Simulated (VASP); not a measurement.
A convergence study with VASP on HfRh (space group P4mm): a few settings are varied, all else stays as given below, so the limit is that of these other settings. The cell's lengths are 1 % over those of the tabulated start and one atom is moved, so it is off equilibrium.

```yaml
crystal:
  lattice:
    - [3.31140, 0.00000, 0.00000]
    - [0.00000, 3.31140, 0.00000]
    - [0.00000, 0.00000, 3.31140]
  atoms:
    - { symbol: Hf, position: [0.00000, 0.00000, 0.00000] }
    - { symbol: Rh, position: [0.51830, 0.50000, 0.50000] }
```

Level of theory: PBEsol GGA, VASP's PBE PAW potentials (set 64) (plane waves; VASP 6.6.1). The last row used: 550 eV cut-off, 9×9×9 Γ-centred mesh, first-order Methfessel-Paxton smearing of 0.10 eV, potentials Hf_pv Rh_pv.

```json
[
 {"setting": "ALGO = Normal, EDIFF = 1E-2", "E (eV/atom)": "-10.0946", "pressure (GPa)": "-12.67", "electronic steps": "10"},
 {"setting": "ALGO = Normal, EDIFF = 1E-3", "E (eV/atom)": "-10.0947", "pressure (GPa)": "-12.82", "electronic steps": "10"},
 {"setting": "ALGO = Normal, EDIFF = 1E-4", "E (eV/atom)": "-10.0947", "pressure (GPa)": "-11.99", "electronic steps": "11"},
 {"setting": "ALGO = Normal, EDIFF = 1E-5", "E (eV/atom)": "-10.0947", "pressure (GPa)": "-12.46", "electronic steps": "12"},
 {"setting": "ALGO = Normal, EDIFF = 1E-6", "E (eV/atom)": "-10.0947", "pressure (GPa)": "-12.46", "electronic steps": "13"},
 {"setting": "ALGO = Normal, EDIFF = 1E-7", "E (eV/atom)": "-10.0947", "pressure (GPa)": "-12.47", "electronic steps": "14"},
 {"setting": "ALGO = Normal, EDIFF = 1E-8", "E (eV/atom)": "-10.0947", "pressure (GPa)": "-12.47", "electronic steps": "16"},
 {"setting": "ALGO = Normal, EDIFF = 1E-9", "E (eV/atom)": "-10.0947", "pressure (GPa)": "-12.47", "electronic steps": "17"},
 {"setting": "ALGO = Fast, EDIFF = 1E-2", "E (eV/atom)": "-10.0946", "pressure (GPa)": "-12.43", "electronic steps": "11"},
 {"setting": "ALGO = Fast, EDIFF = 1E-3", "E (eV/atom)": "-10.0946", "pressure (GPa)": "-12.39", "electronic steps": "11"},
 {"setting": "ALGO = Fast, EDIFF = 1E-4", "E (eV/atom)": "-10.0947", "pressure (GPa)": "-12.84", "electronic steps": "12"},
 {"setting": "ALGO = Fast, EDIFF = 1E-5", "E (eV/atom)": "-10.0947", "pressure (GPa)": "-12.50", "electronic steps": "14"},
 {"setting": "ALGO = Fast, EDIFF = 1E-6", "E (eV/atom)": "-10.0947", "pressure (GPa)": "-12.43", "electronic steps": "15"},
 {"setting": "ALGO = Fast, EDIFF = 1E-7", "E (eV/atom)": "-10.0947", "pressure (GPa)": "-12.46", "electronic steps": "16"},
 {"setting": "ALGO = Fast, EDIFF = 1E-8", "E (eV/atom)": "-10.0947", "pressure (GPa)": "-12.47", "electronic steps": "18"},
 {"setting": "ALGO = Fast, EDIFF = 1E-9", "E (eV/atom)": "-10.0947", "pressure (GPa)": "-12.47", "electronic steps": "21"},
 {"setting": "ALGO = All, EDIFF = 1E-2", "E (eV/atom)": "-10.0935", "pressure (GPa)": "-13.76", "electronic steps": "11"},
 {"setting": "ALGO = All, EDIFF = 1E-3", "E (eV/atom)": "-10.0945", "pressure (GPa)": "-12.67", "electronic steps": "13"},
 {"setting": "ALGO = All, EDIFF = 1E-4", "E (eV/atom)": "-10.0946", "pressure (GPa)": "-12.66", "electronic steps": "15"},
 {"setting": "ALGO = All, EDIFF = 1E-5", "E (eV/atom)": "-10.0947", "pressure (GPa)": "-12.43", "electronic steps": "18"},
 {"setting": "ALGO = All, EDIFF = 1E-6", "E (eV/atom)": "-10.0947", "pressure (GPa)": "-12.47", "electronic steps": "20"},
 {"setting": "ALGO = All, EDIFF = 1E-7", "E (eV/atom)": "-10.0947", "pressure (GPa)": "-12.46", "electronic steps": "24"},
 {"setting": "ALGO = All, EDIFF = 1E-8", "E (eV/atom)": "-10.0947", "pressure (GPa)": "-12.46", "electronic steps": "26"},
 {"setting": "ALGO = All, EDIFF = 1E-9", "E (eV/atom)": "-10.0947", "pressure (GPa)": "-12.46", "electronic steps": "26"}
]
```

Left out are rungs that failed or repeat a setting and relaxations that didn't move; long series are thinned to 24 rows.

The structure comes from a computed database's HfRh entry (space group no. 221); how it stands against other phases isn't given here. The cell was not relaxed at this level, it is distorted from the ideal structure. The electron count is odd and the run is not spin-polarised, which forces a metal.
